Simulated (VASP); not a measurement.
Consider the following.

```
TbTe
1.0
    0.00000     3.04427     3.04427
    3.04427     0.00000     3.04427
    3.04427     3.04427     0.00000
Tb Te
1 1
Direct
  0.01642   0.98358   0.01642
  0.50000   0.50000   0.50000
```

All values below come from PBEsol GGA, VASP's PBE PAW potentials (set 64) (plane waves; VASP 6.6.1). Numerical set-up: 480 eV cut-off, 10×10×10 Γ-centred mesh, first-order Methfessel-Paxton smearing of 0.10 eV, potentials Tb_3 Te.

The 4f electrons are frozen in the core of the lanthanide potential, so 4f levels, which can set the real gap, and their magnetism are missing. Unless said otherwise, spin-orbit coupling is left out, though it shifts the bands of the heavy elements here.

What does the run give for the energy per atom (σ→0), largest force, band gap (on the k-mesh) with the smallest direct gap where there is one?

The band gap (on the k-mesh) is none (metal, semimetal or under 0.01 eV) and the energy per atom (σ→0) is -5.608 eV/atom. The largest force is 0.02514 Ry/bohr.

Only differences to runs with the same potentials and settings are physical.

The structure comes from a computed database's TbTe entry (Fm-3m); how it stands against other phases isn't given here. This cell was strained or had an atom moved on purpose. The electron count is odd and the run is not spin-polarised, which forces a metal.
